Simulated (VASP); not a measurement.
Consider the following.

```yaml
crystal:
  lattice:
    - [0.00000, 2.57627, 2.57627]
    - [2.57627, 0.00000, 2.57627]
    - [2.57627, 2.57627, 0.00000]
  atoms:
    - { symbol: Be, position: [0.00000, 0.00000, 0.00000] }
    - { symbol: Se, position: [0.25000, 0.25000, 0.25000] }
```

The numbers are results of SCAN meta-GGA, VASP's PBE PAW potentials (set 64) (plane waves; VASP), not measurements. Run with 400 eV cut-off, 10×10×10 Γ-centred mesh, tetrahedra with Blöchl corrections, potentials Be Se.

Question: Give the energies of bands 2 to 7 at the high-symmetry points, in eV from the valence-band maximum.

Answer: 
```csv
band,Γ,X,U,L,W
2,0.00,-5.21,-4.78,-5.83,-4.54
3,0.00,-2.70,-4.07,-1.09,-3.86
4,0.00,-2.70,-2.25,-1.09,-3.32
5,5.03,3.10,4.25,4.91,6.62
6,5.60,4.68,7.41,6.56,7.91
7,5.60,12.71,10.52,6.56,8.02
```

The gap is indirect, 3.10 eV, from the valence maximum at Γ to the conduction minimum at X.

The structure comes from a measured BeSe entry (F-43m) of the Crystallography Open Database, whose conditions weren't checked. It was relaxed first.
